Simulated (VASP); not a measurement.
Level of theory: PBE GGA, VASP's PBE PAW potentials (set 64) (plane waves; VASP 6.6.1).

The input files of a VASP run:

INCAR:
```
ALGO=Normal
EDIFF=1E-6
ENCUT=400
GGA=PE
ISIF=2
ISMEAR=1
LASPH=T
LCHARG=F
LMAXMIX=6
LREAL=F
LWAVE=F
NELM=100
PREC=Accurate
SIGMA=0.1
SYSTEM=La(AgGe)2
```

File KPOINTS:
```
kpoints
0
Gamma
  9 9 9
0 0 0
```

File POSCAR:
```
La(AgGe)2
1
   -2.1832550000     2.1832550000     5.4840000000
    2.1832550000    -2.1832550000     5.4840000000
    2.1832550000     2.1832550000    -5.4840000000
La Ag Ge
1 2 2
Direct
  0.0000000000   0.0000000000   0.0000000000
  0.7500000000   0.2500000000   0.5000000000
  0.2500000000   0.7500000000   0.5000000000
  0.3881400000   0.3881400000   0.0000000000
  0.6118600000   0.6118600000   0.0000000000
```

POTCAR, in this order: La Ag Ge_d (PBE.64 set). Program: vasp_std.

Output of the run:

**OUTCAR**
```
 ion  position               nearest neighbor table
   1  0.000  0.000  0.000-   2 3.51   3 3.51   2 3.51   3 3.51   2 3.51   3 3.51   2 3.51   3 3.51
  LATTYP: Found a body centered tetragonal cell.
 ALAT       =     4.3665100000
 C/A-ratio  =     2.5118458449
 Subroutine PRICEL returns:
 Original cell was already a primitive cell.
 Subroutine GETGRP returns: Found 16 space group operations
The static configuration has the point symmetry D_4h.
The dynamic configuration has the point symmetry D_4h.
 Subroutine INISYM returns: Found 16 space group operations
 Subroutine IBZKPT returns following result:
 Found     75 irreducible k-points:

 Following reciprocal coordinates:
            Coordinates               Weight
  0.000000  0.000000  0.000000      1.000000
  0.111111  0.000000 -0.000000      8.000000
  0.222222  0.000000  0.000000      8.000000
  0.333333  0.000000 -0.000000      8.000000
  0.444444  0.000000  0.000000      8.000000
  0.111111  0.111111 -0.000000      8.000000
  0.222222  0.111111 -0.000000     16.000000
  0.333333  0.111111  0.000000     16.000000
  0.444444  0.111111  0.000000     16.000000
 -0.444444  0.111111  0.000000     16.000000
 -0.333333  0.111111  0.000000     16.000000
 -0.222222  0.111111  0.000000     16.000000
 -0.111111  0.111111  0.000000      4.000000
  0.222222  0.222222 -0.000000      8.000000
  0.333333  0.222222 -0.000000     16.000000
  0.444444  0.222222 -0.000000     16.000000
 -0.444444  0.222222  0.000000     16.000000
 -0.333333  0.222222  0.000000     16.000000
 -0.222222  0.222222  0.000000      4.000000
  0.333333  0.333333 -0.000000      8.000000
  0.444444  0.333333 -0.000000     16.000000
 -0.444444  0.333333  0.000000     16.000000
 -0.333333  0.333333  0.000000      4.000000
  0.444444  0.444444 -0.000000      8.000000
 -0.444444  0.444444  0.000000      4.000000
  0.111111  0.111111  0.111111      8.000000
  0.222222  0.111111  0.111111     16.000000
  0.333333  0.111111  0.111111     16.000000
 -0.111111  0.111111  0.111111      4.000000
  0.222222  0.222222  0.111111      8.000000
  0.333333  0.222222  0.111111     16.000000
  0.444444  0.222222  0.111111     16.000000
 -0.444444  0.222222  0.111111      8.000000
 -0.222222  0.222222  0.111111      8.000000
 -0.111111  0.222222  0.111111      8.000000
  0.333333  0.333333  0.111111      8.000000
  0.444444  0.333333  0.111111      8.000000
 -0.333333  0.333333  0.111111      8.000000
 -0.222222  0.333333  0.111111     16.000000
 -0.111111  0.333333  0.111111      8.000000
   k-points           NKPTS =     75   k-points in BZ     NKDIM =     75   number of bands    NBANDS=     36
   number of dos      NEDOS =    301   number of ions     NIONS =      5
   total plane-waves  NPLWV =  74088
   dimension x,y,z NGX =    42 NGY =   42 NGZ =   42
   dimension x,y,z NGXF=    84 NGYF=   84 NGZF=   84
   ions per type =               1   2   2
   PREC   = accura    normal or accurate (medium, high low for compatibility)
   ISTART =      0    job   : 0-new  1-cont  2-samecut
   ICHARG =      2    charge: 1-file 2-atom 10-const
   ISPIN  =      1    spin polarized calculation?
   LNONCOLLINEAR =      F non collinear calculations
   LSORBIT =      F    spin-orbit coupling
   INIWAV =      1    electr: 0-lowe 1-rand  2-diag
   ENCUT  =  400.0 eV  29.40 Ry    5.42 a.u.  10.26 10.26 10.26*2*pi/ulx,y,z
   NELM   =    100;   NELMIN=  2; NELMDL= -5     # of ELM steps
   EDIFF  = 0.1E-05   stopping-criterion for ELM
   LREAL  =      F    real-space projection
   NLSPLINE    = F    spline interpolate recip. space projectors
   LMAXMIX     =    6 max onsite mixed and CHGCAR
...
```

**OSZICAR**
```
       N       E                     dE             d eps       ncg     rms          rms(c)
DAV:   1     0.560602657084E+03    0.56060E+03   -0.23072E+04  6244   0.313E+03
DAV:   2     0.102179387847E+03   -0.45842E+03   -0.43672E+03  5720   0.684E+02
DAV:   3    -0.515991445341E+01   -0.10734E+03   -0.10093E+03  5888   0.218E+02
DAV:   4    -0.228634409644E+02   -0.17704E+02   -0.16444E+02  9048   0.736E+01
DAV:   5    -0.237980511695E+02   -0.93461E+00   -0.92901E+00  8808   0.179E+01    0.102E+01
DAV:   6    -0.218492848225E+02    0.19488E+01   -0.24177E+01  8320   0.301E+01    0.916E+00
DAV:   7    -0.217772484565E+02    0.72036E-01   -0.28144E+00  8768   0.120E+01    0.422E+00
DAV:   8    -0.217512168285E+02    0.26032E-01   -0.60846E-01  8152   0.513E+00    0.101E+00
DAV:   9    -0.217380103129E+02    0.13207E-01   -0.84259E-02  8728   0.206E+00    0.328E-01
DAV:  10    -0.217372200313E+02    0.79028E-03   -0.12878E-02  9024   0.758E-01    0.119E-01
DAV:  11    -0.217372922403E+02   -0.72209E-04   -0.10920E-03  8136   0.256E-01    0.511E-02
DAV:  12    -0.217372869827E+02    0.52576E-05   -0.11600E-04  9248   0.843E-02    0.137E-02
DAV:  13    -0.217372854715E+02    0.15113E-05   -0.34842E-05  8300   0.407E-02    0.449E-03
DAV:  14    -0.217372848683E+02    0.60314E-06   -0.48698E-06  6104   0.147E-02
   1 F= -.21737285E+02 E0= -.21737117E+02  d E =-.503039E-03
```

File OUTCAR:
```
------------------------ aborting loop because EDIFF is reached ----------------------------------------
  FORCE on cell =-STRESS in cart. coord.  units (eV):
  Direction    XX          YY          ZZ          XY          YZ          ZX
  --------------------------------------------------------------------------------------
  Total        0.6667341      0.6667341      1.0724159      0.0000000     -0.0000000      0.0000000
  in kB       10.2163762     10.2163762     16.4326443      0.0000000     -0.0000000      0.0000000
  external PRESSURE =      12.2884656 kB  Pullay stress =       0.0000000 kB
  volume of cell :      104.56
      direct lattice vectors                 reciprocal lattice vectors
    -2.183255000  2.183255000  5.484000000     0.000000000  0.229015850  0.091174325
     2.183255000 -2.183255000  5.484000000     0.229015850  0.000000000  0.091174325
     2.183255000  2.183255000 -5.484000000     0.229015850  0.229015850  0.000000000
 POSITION                                       TOTAL-FORCE (eV/Angst)
 -----------------------------------------------------------------------------------
      0.00000      0.00000      0.00000        -0.000000     -0.000000     -0.000000
      0.00000      2.18325      2.74200        -0.000000     -0.000000      0.000000
      2.18325      0.00000      2.74200        -0.000000     -0.000000     -0.000000
      0.00000      0.00000      4.25712        -0.000000     -0.000000     -0.036354
      0.00000      0.00000      6.71088         0.000000      0.000000      0.036354
 -----------------------------------------------------------------------------------
    total drift:                               -0.000000     -0.000000      0.000000
  FREE ENERGIE OF THE ION-ELECTRON SYSTEM (eV)
  ---------------------------------------------------
  free  energy   TOTEN  =       -21.7372848683 eV

  energy  without entropy=      -21.7367818296  energy(sigma->0) =      -21.73711719
```
(Selected blocks of OUTCAR.)

The structure comes from a computed database's Ag2LaGe2 entry (I4/mmm); how it stands against other phases isn't given here. The cell was not relaxed at this level. The electron count is odd and the run is not spin-polarised, which forces a metal.
